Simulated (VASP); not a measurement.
A VASP calculation is set up with these files.

**POSCAR**
```
BaSe
1
    0.0000000000     3.3694240176     3.3694240176
    3.3694240176     0.0000000000     3.3694240176
    3.3694240176     3.3694240176     0.0000000000
Ba Se
1 1
Direct
  0.0000000000   0.0000000000   0.0000000000
  0.5000000000   0.5000000000   0.5000000000
```

### INCAR
```
SYSTEM = BaSe
PREC = Accurate
ENCUT = 520
EDIFF = 1E-7
NELM = 100
ALGO = Normal
LREAL = .FALSE.
LASPH = .TRUE.
ISMEAR = 0
SIGMA = 0.05
METAGGA = R2SCAN
LMIXTAU = .TRUE.
LMAXMIX = 4
LWAVE = .FALSE.
LCHARG = .FALSE.
ISIF = 2
```

### KPOINTS
```
Automatic mesh
0
G
7 7 7
```

POTCAR, in this order: Ba_sv Se (PBE.64 set). Program: vasp_std.

Task: Translate this r2SCAN calculation to the unnamed code.

Result: One equivalent input (not run):
Unnamed-code input:
```yaml
crystal:
  lattice:
    - [0.0000000, 3.3694240, 3.3694240]
    - [3.3694240, 0.0000000, 3.3694240]
    - [3.3694240, 3.3694240, 0.0000000]
  atoms:
    - { symbol: Ba, position: [0.0000000, 0.0000000, 0.0000000] }
    - { symbol: Se, position: [0.5000000, 0.5000000, 0.5000000] }
kpoints:
  mp_grid: { grid: [7, 7, 7] }
hamiltonian:
  xc: r2scan
  pseudopotentials: { kind: paw }
scf:
  occupations: { method: gaussian, width: 0.05 }
  max_iter: 100
output: { forces: true, stress: true, eigenvalues: true }
```
What does not carry over: each code has its own PAW files, so the cut-off isn't converted (ENCUT is set for VASP's; basis.ecutwfc is left out, and the unnamed code then takes the one that its files recommend); the unnamed code stops its SCF on the density residual and VASP on the energy change (EDIFF).

The compound is BaSe in the rock salt structure. This cell is one point of a volume scan, at 1.03 of the reference volume.
